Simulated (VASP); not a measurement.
# YLu: structure and properties in VASP

What structure does YLu take at this level, and what are its properties? The steps: rough relaxation of the start cell, full relaxation (RPBE), density, ELF and potential (RPBE), bands along the symmetry lines (RPBE), density of states (RPBE), electric field gradients (RPBE) and elastic tensor by finite strains (RPBE). The cell is invented: it takes the structure of a Materials Project entry for YSc (space group 187 there), with some of its atoms replaced by other elements, volume scaled by an estimate. It may not be a known or stable phase.

Main program and level: VASP 6.6.1; RPBE, 4f electrons in the core; plane waves and PAW (Lu_3, Y_sv); invented cell.

## 1. The structure

Before any relaxation, the start is as follows. It takes space group P-6m2 (No. 187, hexagonal). The conventional cell has a = 3.611 Å, b = 3.611 Å, c = 5.543 Å, α = 90.00°, β = 90.00°, γ = 120.00°. Nearest to Lu lie 6 Y at 3.47 Å and 6 Lu at 3.61 Å. Y has 6 Lu at 3.47 Å and 6 Y at 3.61 Å nearest. It derives from YSc. it takes the structure of a Materials Project entry for YSc (space group 187 there), with some of its atoms replaced by other elements, volume scaled by an estimate. Farther neighbours are not listed.

## 2. Rough relaxation of the start cell

The start is only an estimate, so a cheap relaxation brings it near a minimum before any careful run. RPBE by itself binds more weakly than PBE and expands cells.

Input file INCAR:

```
SYSTEM = YLu
PREC = Normal
ENCUT = 400
EDIFF = 1E-05
NELM = 60
ISMEAR = 1
SIGMA = 0.2
LREAL = .FALSE.
ALGO = Fast
GGA = RP
NBANDS = 16
LORBIT = 11
LWAVE = .FALSE.
LCHARG = .FALSE.
IBRION = 2
NSW = 40
ISIF = 3
EDIFFG = -0.04
```

Input file POSCAR:

```
YLu
1.0
    3.6109360000      0.0000000000      0.0000000000
   -1.8054680000      3.1271620000      0.0000000000
    0.0000000000      0.0000000000      5.5434650000
Lu Y
1 1
Direct
    0.3333333300      0.6666666700      0.5000000000
    0.0000000000      0.0000000000      0.0000000000
```

Input file KPOINTS:

```
Automatic mesh
0
Gamma
5 5 3
0 0 0
```

The projector-augmented-wave data sets are Lu_3 and Y_sv (PBE family, release 64).

Started as:

```
mpirun -np 1 vasp_std
```

Log:

```text
[banner, memory and clock lines left out]
running    1 mpi-ranks, on    1 nodes
 distrk:  each k-point on    1 cores,    1 groups
 distr:  one band on    1 cores,    1 groups

 POSCAR found type information on POSCAR LuY
 POSCAR found :  2 types and       2 ions
|                                                                             |
|               ----> ADVICE to this user running VASP <----                  |
|                                                                             |
|     You enforced a specific xc type in the INCAR file but a different       |
|     [... a line on the potential file left out ...]
|     I HOPE YOU KNOW WHAT YOU ARE DOING!                                     |
|                                                                             |

 LDA part: xc-table for (Slater+PW92), standard interpolation
 POSCAR, INCAR and KPOINTS ok, starting setup
 FFT: planning ... GRIDC
 FFT: planning ... GRID_SOFT
 FFT: planning ... GRID
 WAVECAR not read
 entering main loop
       N       E                     dE             d eps       ncg     rms          rms(c)
DAV:   1     0.609153880778E+02    0.60915E+02   -0.85981E+03   480   0.115E+03
DAV:   2    -0.723846182896E+01   -0.68154E+02   -0.66954E+02   552   0.464E+02
DAV:   3    -0.101926499597E+02   -0.29542E+01   -0.29460E+01   584   0.482E+01
DAV:   4    -0.103760449646E+02   -0.18340E+00   -0.18327E+00   392   0.731E+00
DAV:   5    -0.104009577433E+02   -0.24913E-01   -0.24907E-01   544   0.279E+00    0.290E+01
RMM:   6    -0.102191450073E+02    0.18181E+00   -0.42045E-01   444   0.504E+00    0.193E+01
RMM:   7    -0.102503525330E+02   -0.31208E-01   -0.33409E-01   433   0.649E+00    0.618E+00
RMM:   8    -0.101852782504E+02    0.65074E-01   -0.19742E-01   464   0.330E+00    0.102E+00
RMM:   9    -0.101808006951E+02    0.44776E-02   -0.43764E-02   452   0.146E+00    0.198E-01
RMM:  10    -0.101821996678E+02   -0.13990E-02   -0.15422E-02   478   0.665E-01    0.201E-01
RMM:  11    -0.101830973778E+02   -0.89771E-03   -0.76891E-03   468   0.390E-01    0.372E-01
RMM:  12    -0.101831912679E+02   -0.93890E-04   -0.38295E-03   431   0.291E-01    0.221E-01
RMM:  13    -0.101833053383E+02   -0.11407E-03   -0.22343E-03   409   0.254E-01    0.178E-01
RMM:  14    -0.101834097849E+02   -0.10445E-03   -0.13936E-03   409   0.231E-01    0.152E-01
RMM:  15    -0.101835063533E+02   -0.96568E-04   -0.94224E-04   369   0.171E-01    0.175E-01
RMM:  16    -0.101835374120E+02   -0.31059E-04   -0.56953E-04   349   0.154E-01    0.159E-01
RMM:  17    -0.101835838333E+02   -0.46421E-04   -0.43076E-04   345   0.158E-01    0.180E-01
RMM:  18    -0.101835853158E+02   -0.14825E-05   -0.25042E-04   345   0.132E-01    0.171E-01
RMM:  19    -0.101835898006E+02   -0.44847E-05   -0.18062E-04   327   0.134E-01    0.161E-01
RMM:  20    -0.101835845859E+02    0.52147E-05   -0.10732E-04   312   0.126E-01    0.134E-01
RMM:  21    -0.101835866029E+02   -0.20170E-05   -0.79392E-05   316   0.130E-01
   1 F= -.10183587E+02 E0= -.10181529E+02  d E =-.101836E+02
 curvature:   0.00 expect dE= 0.000E+00 dE for cont linesearch  0.000E+00
 trial: gam= 0.00000 g(F)=  0.106E-47 g(S)=  0.366E-01 ort = 0.000E+00 (trialstep = 0.100E+01)
 search vector abs. value=  0.366E-01
 bond charge predicted
       N       E                     dE             d eps       ncg     rms          rms(c)
DAV:   1    -0.104562834064E+02   -0.27270E+00   -0.62341E+00   496   0.398E+01    0.363E+00
RMM:   2    -0.102485648790E+02    0.20772E+00   -0.60229E-01   424   0.734E+00    0.198E+00
RMM:   3    -0.101812498144E+02    0.67315E-01   -0.28073E-01   437   0.498E+00    0.106E+00
RMM:   4    -0.101825053748E+02   -0.12556E-02   -0.16446E-01   468   0.293E+00    0.101E+00
RMM:   5    -0.101871445012E+02   -0.46391E-02   -0.28812E-02   467   0.118E+00    0.245E-01
RMM:   6    -0.101897310397E+02   -0.25865E-02   -0.24610E-02   468   0.912E-01    0.210E-01
RMM:   7    -0.101908835170E+02   -0.11525E-02   -0.11851E-02   465   0.645E-01    0.189E-01
RMM:   8    -0.101919617990E+02   -0.10783E-02   -0.69636E-03   464   0.457E-01    0.176E-01
RMM:   9    -0.101924978251E+02   -0.53603E-03   -0.57209E-03   421   0.417E-01    0.631E-02
RMM:  10    -0.101928190599E+02   -0.32123E-03   -0.31556E-03   391   0.299E-01    0.846E-02
RMM:  11    -0.101930819001E+02   -0.26284E-03   -0.24850E-03   396   0.267E-01    0.156E-01
RMM:  12    -0.101931847771E+02   -0.10288E-03   -0.13193E-03   381   0.226E-01    0.649E-02
RMM:  13    -0.101932840240E+02   -0.99247E-04   -0.10311E-03   371   0.203E-01    0.449E-02
RMM:  14    -0.101933461240E+02   -0.62100E-04   -0.61046E-04   363   0.181E-01    0.488E-02
RMM:  15    -0.101933995512E+02   -0.53427E-04   -0.49345E-04   379   0.191E-01    0.657E-02
RMM:  16    -0.101934279798E+02   -0.28429E-04   -0.30617E-04   333   0.122E-01    0.604E-02
RMM:  17    -0.101934449793E+02   -0.16999E-04   -0.21399E-04   352   0.172E-01    0.470E-02
RMM:  18    -0.101934568285E+02   -0.11849E-04   -0.16077E-04   342   0.156E-01    0.292E-02
RMM:  19    -0.101934704779E+02   -0.13649E-04   -0.11098E-04   327   0.130E-01    0.397E-02
RMM:  20    -0.101934776332E+02   -0.71553E-05   -0.79167E-05   313   0.125E-01
   2 F= -.10193478E+02 E0= -.10191170E+02  d E =-.989103E-02
 trial-energy change:   -0.009891  1 .order   -0.011860   -0.036606    0.012887
 step:   0.6884(harm=  0.7396)  dis= 0.00000  next Energy=   -10.195545 (dE=-0.120E-01)
 bond charge predicted
       N       E                     dE             d eps       ncg     rms          rms(c)
DAV:   1    -0.102226809200E+02   -0.29210E-01   -0.63988E-01   544   0.128E+01    0.118E+00
RMM:   2    -0.102005758973E+02    0.22105E-01   -0.57445E-02   423   0.242E+00    0.653E-01
RMM:   3    -0.101935198620E+02    0.70560E-02   -0.26596E-02   434   0.159E+00    0.341E-01
RMM:   4    -0.101938584301E+02   -0.33857E-03   -0.17322E-02   462   0.904E-01    0.368E-01
RMM:   5    -0.101944905769E+02   -0.63215E-03   -0.31967E-03   445   0.435E-01    0.652E-02
RMM:   6    -0.101946543597E+02   -0.16378E-03   -0.30318E-03   431   0.366E-01    0.769E-02
RMM:   7    -0.101947616916E+02   -0.10733E-03   -0.11095E-03   397   0.217E-01    0.723E-02
RMM:   8    -0.101949115062E+02   -0.14981E-03   -0.12927E-03   398   0.258E-01    0.214E-01
RMM:   9    -0.101949979785E+02   -0.86472E-04   -0.58871E-04   358   0.201E-01    0.158E-02
RMM:  10    -0.101950403089E+02   -0.42330E-04   -0.41268E-04   354   0.178E-01    0.158E-02
RMM:  11    -0.101950629084E+02   -0.22600E-04   -0.22100E-04   352   0.146E-01    0.202E-02
RMM:  12    -0.101950834218E+02   -0.20513E-04   -0.19631E-04   342   0.135E-01    0.466E-02
RMM:  13    -0.101950910452E+02   -0.76234E-05   -0.93569E-05   322   0.111E-01
   3 F= -.10195091E+02 E0= -.10192997E+02  d E =-.115044E-01
 curvature:  -0.36 expect dE=-0.245E-04 dE for cont linesearch -0.129E-04
 trial: gam=-0.02964 g(F)=  0.179E-45 g(S)=  0.689E-04 ort = 0.115E-02 (trialstep = 0.938E+00)
 search vector abs. value=  0.326E-04
 reached required accuracy - stopping structural energy minimisation
```

The job ended after 8.2 s (1 MPI rank of AMD EPYC 9R45, shared host; peak memory 0.11 GiB).

The logs omit lines about the potential files and the build; timing stands in the text.

Parts of OUTCAR (step 2):

```text
ion  position               nearest neighbor table
   1  0.333  0.667  0.500-   2 3.47   2 3.47   2 3.47   2 3.47   2 3.47   2 3.47
   2  0.000  0.000  0.000-   1 3.47   1 3.47   1 3.47   1 3.47   1 3.47   1 3.47

  LATTYP: Found a hexagonal cell.
 ALAT       =     3.6109360000
 C/A-ratio  =     1.5351878294

 Subroutine GETGRP returns: Found 12 space group operations
 (whereof 12 operations were pure point group operations)

The static configuration has the point symmetry D_3h.

 Found     10 irreducible k-points:

   k-points           NKPTS =     10   k-points in BZ     NKDIM =     10   number of bands    NBANDS=     16

   dimension x,y,z NGX =    18 NGY =   18 NGZ =   28
   dimension x,y,z NGXF=    36 NGYF=   36 NGZF=   56

   ENCUT  =  400.0 eV  29.40 Ry    5.42 a.u.   5.89  5.89  9.04*2*pi/ulx,y,z

   NELECT =      20.0000    total number of electrons

 k-points in reciprocal lattice and weights: Automatic mesh
   0.00000000  0.00000000  0.00000000       0.013
   0.20000000 -0.00000000  0.00000000       0.080
   0.40000000 -0.00000000  0.00000000       0.080
   0.20000000  0.20000000  0.00000000       0.080
   0.40000000  0.20000000  0.00000000       0.080
   0.00000000  0.00000000  0.33333333       0.027
   0.20000000 -0.00000000  0.33333333       0.160
   0.40000000 -0.00000000  0.33333333       0.160
   0.20000000  0.20000000  0.33333333       0.160
   0.40000000  0.20000000  0.33333333       0.160

 average (electrostatic) potential at core
       1 -33.1646       2 -38.0580

 E-fermi :   2.7834

 k-point     1 :       0.0000    0.0000    0.0000
  band No.  band energies     occupation
    ...
      5     -19.8622      2.00000
      6     -19.6408      2.00000
      7     -19.6408      2.00000
      8      -2.4702      2.00000
      9       0.8944      2.00000
     10       3.5825     -0.00000
     11       4.6990     -0.00000
     12       4.6993     -0.00000
     13       5.2650     -0.00000
     14       5.4668     -0.00000
    ...

 k-point     2 :       0.2000   -0.0000    0.0000
  band No.  band energies     occupation
    ...
      5     -19.8501      2.00000
      6     -19.7660      2.00000
      7     -19.6694      2.00000
      8      -1.6644      2.00000
      9       1.5960      2.00000
     10       2.9844     -0.05130
     11       3.5418     -0.00000
     12       4.6975     -0.00000
     13       5.0281     -0.00000
     14       5.1122     -0.00000
    ...

 k-point     3 :       0.4000   -0.0000    0.0000
  band No.  band energies     occupation
    ...
      7     -19.7153      2.00000
      8       0.1985      2.00000
      9       1.8888      2.00000
     10       2.2079      2.00036
     11       2.6248      1.97631
     12       4.4322     -0.00000
     13       4.4652     -0.00000
     14       4.8388     -0.00000
     15       7.4390      0.00000
     16       7.6973      0.00000

  Total        0.0367263      0.0367263     -0.0125563      0.0000000     -0.0000000      0.0000000
  in kB        0.9076304      0.9076303     -0.3103078      0.0000000     -0.0000000      0.0000000
  external PRESSURE =       0.5016510 kB  Pullay stress =       0.0000000 kB

  energy-cutoff  :      400.00
  volume of cell :       64.83
      direct lattice vectors                 reciprocal lattice vectors
     3.656264903  0.000000000  0.000000000     0.273503159  0.157907138  0.000000000
    -1.828132451  3.166417970 -0.000000000     0.000000000  0.315814276  0.000000000
     0.000000000  0.000000000  5.599811393    -0.000000000  0.000000000  0.178577443

 POSITION                                       TOTAL-FORCE (eV/Angst)
 -----------------------------------------------------------------------------------
     -0.00000      2.11095      2.79991         0.000000      0.000000     -0.000000
      0.00000      0.00000      5.59981        -0.000000      0.000000      0.000000
 -----------------------------------------------------------------------------------
    total drift:                                0.000002     -0.000001     -0.000000

  FREE ENERGIE OF THE ION-ELECTRON SYSTEM (eV)
  ---------------------------------------------------
  free  energy   TOTEN  =       -10.1950910452 eV

  energy  without entropy=      -10.1888088960  energy(sigma->0) =      -10.19299700

 reached required accuracy - stopping structural energy minimisation

 total charge
# of ion       s       p       d       f       tot
--------------------------------------------------
    1        0.481   6.390   0.805   0.000   7.676
    2        2.269   6.231   0.915   0.007   9.421
--------------------------------------------------
tot          2.749  12.621   1.720   0.007  17.097

[... 3 further parts left out ...]
```

CONTCAR:

```
YLu
   1.00000000000000
     3.6562649028702507    0.0000000000000000    0.0000000000000000
    -1.8281324514351254    3.1664179698332311   -0.0000000000000000
     0.0000000000000000    0.0000000000000000    5.5998113932380393
  Lu              Y
     1     1
Direct
     0.3333333300000021    0.6666666699999979    0.5000000000000000
     0.0000000000000000    0.0000000000000000    1.0000000000000000
```

The data set Lu_3 holds the 4f electrons frozen in the core, so no f bands or f moments appear. The k-mesh is coarse for a metal. This relaxation is a rough one on cheap settings, only to bring the start near its minimum. The PAW data sets were made with PBE, which is usual practice but a small mismatch for other functionals. The run keeps the 12 symmetry operations of its start, so it cannot find a distortion of lower symmetry.

Relaxation path:

```csv
step,energy less that of the first step (eV),largest force (eV/Å),pressure (GPa),volume (Å³)
1,0.0000,0.0000,1.81,62.60
2,-0.0099,0.0000,-0.61,65.86
3,-0.0115,0.0000,0.05,64.83
```

```csv
"conventional cell, symmetrised",before,after,change
a (Å),3.611,3.656,+1.3 %
b (Å),3.611,3.656,+1.3 %
c (Å),5.543,5.600,+1.0 %
volume (Å³/atom),31.30,32.42,+3.6 %
```

Final coordinates:

```
Lu Y
1.0
     3.65626    0.00000    0.00000
    -1.82813    3.16642    0.00000
     0.00000    0.00000    5.59981
Lu Y
1 1
Cartesian
  0.0000 2.1109 2.7999
  0.0000 0.0000 0.0000
```

This step gave:

* electrons: 20
* bands: 16
* irreducible k-points: 10
* symmetry operations: 12
* free energy (TOTEN): -10.20 eV
* energy at zero smearing: -10.19 eV
* Fermi energy: 2.783 eV
* pressure: 0.05017 GPa
* metallic: yes
* SCF cycles over all ionic steps: 54

It ends with forces that vanish by symmetry and a pressure of 0.05 GPa.

(Part 1 of 4 ends here.)

[Lines on the potential files, build, host, timing and source positions are cut from VASP's logs without a mark.]

[Logs are printed without paths, hosts, clocks, repeated set-up lines and the standing remarks that a program may print on its own settings, such as how far it seeks lower states.]

[Hosts, paths, dates, database ids (printed as entryN), source tags and the programs' standing remarks are cut or masked in the printed files.]

[A measured line is paired with the nearest computed mode of its activity, which favours agreement.]

[In band tables of VASP the shares of atoms and orbitals are scaled to a sum of 1 inside the atoms' spheres.]
